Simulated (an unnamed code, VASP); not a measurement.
**Ge5H3 (H:Ge(100)-2x1) in two plane-wave programs**

Wanted: the spread between two codes on one cell, functional and k mesh. The cell is taken from a series of runs on this material, whose earlier steps may have relaxed, scaled, displaced or heated it; both programs get it as it stands.

Method: plane waves, with VASP 6.6.1 beside it; PBE with D3(BJ), in the unnamed code.

## 1. The structure

The cell holds 96 atoms: 60 Ge and 36 H. Its edges and angles: a = 16.292 Å, b = 12.219 Å, c = 23.953 Å, α = 90.0°, β = 90.0°, γ = 90.0°. It derives from Ge (H:Ge(100)-2x1). As first built, before any earlier steps moved the atoms or strained the cell (in the runner's words): diamond Ge(100), 4 x 3 surface cells, five layers, dimers with one H on each atom, bottom capped by H (lattice constants typed as starting values near PBE's), lower atoms held. Vacuum lies along c.

## 2. VASP: single point, PBE with D3(BJ)

A single point takes one fixed geometry, so differences don't come from the geometry; what else differs is listed under the comparison.

Lines of VASP's logs that name or quote its potential files are left out.

INCAR

```
SYSTEM = Ge5H3
PREC = Accurate
ENCUT = 410
EDIFF = 1E-06
NELM = 120
ISMEAR = -1
SIGMA = 0.025
LREAL = Auto
ALGO = Normal
GGA = PE
IVDW = 12
NBANDS = 512
LORBIT = 11
LWAVE = .FALSE.
LCHARG = .FALSE.
ISIF = 2
LASPH = .TRUE.
GGA_COMPAT = .FALSE.
EFERMI = MIDGAP
NCORE = 2
```

POSCAR

```
Ge5H3
1.0
   16.2917400000      0.0000000000      0.0000000000
    0.0000000000     12.2188100000      0.0000000000
    0.0000000000      0.0000000000     23.9526600000
Ge H
60 36
Direct
    0.0000000000      0.0000000000      0.0788700000
    0.1250000000      0.0000000000      0.1389900000
    0.1250000000      0.1666666667      0.1934500000
    0.0058900000      0.1666666667      0.2560400000
    0.0472600000      0.0000000000      0.3070900000
    0.0000000000      0.3333333333      0.0788700000
    0.1250000000      0.3333333333      0.1389900000
    0.1250000000      0.5000000000      0.1934500000
    0.0058900000      0.5000000000      0.2560400000
    0.0472600000      0.3333333333      0.3070900000
    0.0000000000      0.6666666667      0.0788700000
    0.1250000000      0.6666666667      0.1389900000
    0.1250000000      0.8333333333      0.1934500000
    0.0058900000      0.8333333333      0.2560400000
    0.0472600000      0.6666666667      0.3070900000
    0.2500000000      0.0000000000      0.0788700000
    0.3750000000      0.0000000000      0.1389900000
    0.3750000000      0.1666666667      0.2001900000
    0.2441100000      0.1666666667      0.2560400000
    0.2027400000      0.0000000000      0.3070900000
    0.2500000000      0.3333333333      0.0788700000
    0.3750000000      0.3333333333      0.1389900000
    0.3750000000      0.5000000000      0.2001900000
    0.2441100000      0.5000000000      0.2560400000
    0.2027400000      0.3333333333      0.3070900000
    0.2500000000      0.6666666667      0.0788700000
    0.3750000000      0.6666666667      0.1389900000
    0.3750000000      0.8333333333      0.2001900000
    0.2441100000      0.8333333333      0.2560400000
    0.2027400000      0.6666666667      0.3070900000
[... 60 atom lines left out ...]
    0.5161700000      0.0000000000      0.3684200000
    0.5161700000      0.3333333333      0.3684200000
    0.5161700000      0.6666666667      0.3684200000
    0.7338300000      0.0000000000      0.3684200000
    0.7338300000      0.3333333333      0.3684200000
    0.7338300000      0.6666666667      0.3684200000
```

KPOINTS

```
Automatic mesh
0
Gamma
1 1 1
0 0 0
```

PAW data sets: Ge_d and H (PBE family, release 64).

Run with:

```sh
$ mpirun -np 8 vasp_gam
```

The log of the run:

```text
[banner, memory and clock lines left out]
running    8 mpi-ranks, on    1 nodes
[...]
LDA part: xc-table for (Slater+PW92), standard interpolation
 POSCAR, INCAR and KPOINTS ok, starting setup
[...]
entering main loop
       N       E                     dE             d eps       ncg     rms          rms(c)
DAV:   1     0.121790139434E+05    0.12179E+05   -0.39891E+05  1136   0.283E+03
DAV:   2     0.226546541314E+04   -0.99135E+04   -0.97239E+04  1304   0.686E+02
DAV:   3    -0.112072449426E+03   -0.23775E+04   -0.22767E+04  1424   0.238E+02
DAV:   4    -0.375605056973E+03   -0.26353E+03   -0.25978E+03  1160   0.877E+01
[...]
DAV:  27    -0.376574928734E+03   -0.37237E-05   -0.13348E-07   672   0.200E-03    0.195E-04
DAV:  28    -0.376574930736E+03   -0.20019E-05   -0.85544E-08   680   0.115E-03    0.173E-04
DAV:  29    -0.376574931708E+03   -0.97248E-06   -0.40954E-08   664   0.108E-03
   1 F= -.39016458E+03 E0= -.39016458E+03  d E =-.380702E-10
```

Parts of OUTCAR (step 2):

```text
  FREE ENERGIE OF THE ION-ELECTRON SYSTEM (eV)
  ---------------------------------------------------
  free  energy   TOTEN  =      -390.1645793283 eV

  energy  without entropy=     -390.1645793282  energy(sigma->0) =     -390.16457933
```

## 3. The unnamed code: single point, PBE with D3(BJ)

The unnamed code runs on its default PAW (the set named soft_2) files.

The same cell, functional, mesh and smearing now go to the unnamed code, which takes its cutoff from its data sets.

input.yaml

```yaml
crystal:
  lattice:
    - [16.29174, 0.0, 0.0]
    - [0.0, 12.21881, 0.0]
    - [0.0, 0.0, 23.95266]
  atoms:
    - { symbol: Ge, position: [0.0, 0.0, 0.07887] }
    - { symbol: Ge, position: [0.125, 0.0, 0.13899] }
    - { symbol: Ge, position: [0.125, 0.16667, 0.19345] }
    - { symbol: Ge, position: [0.00589, 0.16667, 0.25604] }
    - { symbol: Ge, position: [0.04726, 0.0, 0.30709] }
    - { symbol: Ge, position: [0.0, 0.33333, 0.07887] }
    - { symbol: Ge, position: [0.125, 0.33333, 0.13899] }
    - { symbol: Ge, position: [0.125, 0.5, 0.19345] }
    - { symbol: Ge, position: [0.00589, 0.5, 0.25604] }
    - { symbol: Ge, position: [0.04726, 0.33333, 0.30709] }
    - { symbol: Ge, position: [0.0, 0.66667, 0.07887] }
    - { symbol: Ge, position: [0.125, 0.66667, 0.13899] }
    - { symbol: Ge, position: [0.125, 0.83333, 0.19345] }
    - { symbol: Ge, position: [0.00589, 0.83333, 0.25604] }
    - { symbol: Ge, position: [0.04726, 0.66667, 0.30709] }
    - { symbol: Ge, position: [0.25, 0.0, 0.07887] }
    - { symbol: Ge, position: [0.375, 0.0, 0.13899] }
    - { symbol: Ge, position: [0.375, 0.16667, 0.20019] }
    - { symbol: Ge, position: [0.24411, 0.16667, 0.25604] }
    - { symbol: Ge, position: [0.20274, 0.0, 0.30709] }
    - { symbol: Ge, position: [0.25, 0.33333, 0.07887] }
    - { symbol: Ge, position: [0.375, 0.33333, 0.13899] }
    - { symbol: Ge, position: [0.375, 0.5, 0.20019] }
    - { symbol: Ge, position: [0.24411, 0.5, 0.25604] }
    - { symbol: Ge, position: [0.20274, 0.33333, 0.30709] }
    - { symbol: Ge, position: [0.25, 0.66667, 0.07887] }
    - { symbol: Ge, position: [0.375, 0.66667, 0.13899] }
    - { symbol: Ge, position: [0.375, 0.83333, 0.20019] }
    - { symbol: Ge, position: [0.24411, 0.83333, 0.25604] }
    - { symbol: Ge, position: [0.20274, 0.66667, 0.30709] }
[... 60 atom lines left out ...]
    - { symbol: H, position: [0.51617, 0.0, 0.36842] }
    - { symbol: H, position: [0.51617, 0.33333, 0.36842] }
    - { symbol: H, position: [0.51617, 0.66667, 0.36842] }
    - { symbol: H, position: [0.73383, 0.0, 0.36842] }
    - { symbol: H, position: [0.73383, 0.33333, 0.36842] }
    - { symbol: H, position: [0.73383, 0.66667, 0.36842] }
kpoints:
  mp_grid: { grid: [1, 1, 1] }
hamiltonian:
  xc: pbe
  dispersion: d3bj
scf:
  occupations: { method: fermi_dirac, width: 0.025 }
output:
  forces: true
  populations: true
  dos:
    method: { smearing: { sigma: 0.08 } }
    de: 0.1
    projected: { site_lists: { Ge: [Ge], H: [H] } }
  eigenvalues: true
  write_density: true
  write_potential: true
  volumetric_format: npy
```

Run with:

```sh
$ dft run input.yaml --threads 6 --pin off --max-ram 102400MiB --backend cuda --events-out ev --progress --plain --runs-dir out
```

The log of the run:

```text
Warning: the atoms were moved onto the symmetric positions of the space group found under crystal.symmetry.tolerance 1.0e-5 (fractional; no operation is sought that the atoms, as they stand in a round, miss by more than twice it, and no atom is moved by as much as it), and the run uses the moved positions. Before a round's move an operation carried an atom to 8.15e-5 Å from where it should land, the largest such dist [...]
[...]
atom  77  H     -0.06072254    -0.19628156    -0.05169727
  atom  78  H     -0.06072254     0.19628156    -0.05169727
  atom  79  H      0.06072254     0.19628156    -0.05169727
  atom  80  H      0.06072254    -0.19628156    -0.05169727
  atom  81  H      0.06072254     0.19628156    -0.05169727
  atom  82  H      0.06072254    -0.19628156    -0.05169727
  atom  83  H      0.06072254    -0.19628156    -0.05169727
  atom  84  H      0.06072254     0.19628156    -0.05169727
  atom  85  H     -0.00076544     0.00000000     0.00304806
  atom  86  H     -0.00076544     0.00000000     0.00304806
  atom  87  H     -0.00076544     0.00000000     0.00304806
  atom  88  H      0.00076544     0.00000000     0.00304806
  atom  89  H      0.00076544     0.00000000     0.00304806
  atom  90  H      0.00076544     0.00000000     0.00304806
  atom  91  H     -0.00076544     0.00000000     0.00304806
  atom  92  H     -0.00076544     0.00000000     0.00304806
  atom  93  H     -0.00076544    -0.00000000     0.00304806
  atom  94  H      0.00076544     0.00000000     0.00304806
  atom  95  H      0.00076544     0.00000000     0.00304806
  atom  96  H      0.00076544    -0.00000000     0.00304806
  max |Σ_I F_I| component: 1.92e-4 eV/Å
--- Band table (eV) ---
  k-point 0: bands = ["-25.2440", "-25.2440", "-25.2440", "-25.2440", "-25.2435", "-25.2435", "-25.2419", "-25.2419", "-25.2407", "-25.2407", "-25.2388", "-25.2377", "-25.2333", "-25.2327", "-25.2289", "-25.2289", "-25.2285", "-25.2285", "-25.1900", "-25.1897", "-25.1818", "-25.1818", "-25.1818", "-25.1818", "-25.1796", "-25.1796", "-25.1780", "-25.1780", "-25.1774", "-25.1769", "-25.1194", "-25.1194", "-25.1145", "- [...]
--- Löwdin populations: 96 sites ---
  site symbol       q [e]
     0     Ge     13.8289
     1     Ge     14.0089
     2     Ge     13.9824
     3     Ge     13.9942
     4     Ge     13.9118
     5     Ge     13.8289
     6     Ge     14.0089
     7     Ge     13.9824
     8     Ge     13.9942
     9     Ge     13.9118
    10     Ge     13.8289
    11     Ge     14.0089
    12     Ge     13.9824
    13     Ge     13.9942
    14     Ge     13.9118
    15     Ge     13.8289
    16     Ge     14.0030
    17     Ge     13.9461
    18     Ge     13.9942
    19     Ge     13.9118
    20     Ge     13.8289
    21     Ge     14.0030
    22     Ge     13.9461
    23     Ge     13.9942
[...]
88      H      1.0221
    89      H      1.0221
    90      H      1.0221
    91      H      1.0221
    92      H      1.0221
    93      H      1.0221
    94      H      1.0221
    95      H      1.0221
  spilling = 0.002666 (of n_electrons = 876.000000)
```

Run time: 7.9 s. Hardware: 1 × NVIDIA H100 80GB HBM3 with 6 threads of AMD EPYC 7R13 (Zen 3), shared host; peak memory 1.9 GiB.

## 4. Side by side

Known differences besides the potentials themselves: the unnamed code takes its cutoff from its data sets, VASP runs at 410 eV. Total energies have different zeros and are not compared.

The two programs side by side:

```csv
quantity,unnamed code,VASP,difference
gap on the k mesh (eV),1.245,1.247,-0.003
```

Forces on 10 of the 96 atoms, those with the largest forces and the largest differences (eV/Å; atoms numbered as in POSCAR):

```csv
atom,"unnamed code x, y, z","VASP x, y, z"
Ge1,"0.198, 0.000, 0.533","0.198, 0.000, 0.504"
Ge2,"0.000, 0.000, -0.934","0.000, 0.000, -0.934"
Ge6,"0.198, 0.000, 0.533","0.198, 0.000, 0.504"
Ge7,"0.000, 0.000, -0.934","0.000, 0.000, -0.934"
Ge11,"0.198, 0.000, 0.533","0.198, 0.000, 0.504"
Ge12,"0.000, 0.000, -0.934","0.000, 0.000, -0.934"
Ge16,"-0.198, 0.000, 0.533","-0.198, 0.000, 0.504"
Ge32,"0.000, 0.000, -0.934","0.000, 0.000, -0.934"
Ge37,"0.000, 0.000, -0.934","0.000, 0.000, -0.934"
Ge42,"0.000, 0.000, -0.934","0.000, 0.000, -0.934"
```

The forces differ by 11 meV/Å r.m.s., which is 6.1 % of the r.m.s. force of 0.187 eV/Å (both taken over all components). A gap on the mesh is an upper bound, since the band edges may lie between its points. Where the cell holds vacuum, a pressure given here is an average over it and none of the material.

## 5. Outcome

- r.m.s. force difference (single point, PBE with D3(BJ)): 11 meV/Å

The r.m.s. force difference is 11 meV/Å (single point, PBE with D3(BJ)), at about the 12 meV/Å picked in this series as the mark of a large difference. Such differences can come from data sets, numerical settings and the points named under the comparisons, not from the functional's error against experiment.

[Lines on the potential files, build, host, timing and source positions are cut from VASP's logs without a mark.]

[Logs are printed without paths, hosts, clocks, repeated set-up lines and the standing remarks that a program may print on its own settings, such as how far it seeks lower states.]

[Hosts, paths, dates, database ids (printed as entryN), source tags and the programs' standing remarks are cut or masked in the printed files.]

[VASP runs that did not converge can be left out without a line of their own.]
